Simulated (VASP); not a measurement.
Energy against volume of K$_{2}$S (antifluorite). Method: revPBE GGA, VASP's PBE PAW potentials (set 64) (plane waves; VASP). Settings: 520 eV cut-off, 5×5×5 Γ-centred mesh, Gaussian smearing of 0.050 eV, potentials K_sv S.

```csv
V (Å³/atom),E (eV/atom)
35.362,-2.96331
36.456,-2.96554
37.550,-2.96443
38.643,-2.96049
```

Task: Fit these four points and predict the energy of the run at 34.269 Å³/atom.

Result: A cubic in V^(−2/3), the third-order Birch-Murnaghan form, passes through the four points with V0 = 36.61 Å³/atom and B0 = 16 GPa, and gives -2.9571 eV/atom there. The run gave -2.9572 eV/atom, -0.0 meV/atom from the fit; all five points give B0 = 16 GPa.

The compound is K2S in the antifluorite structure. It was relaxed first, which changed the volume by +8 %.
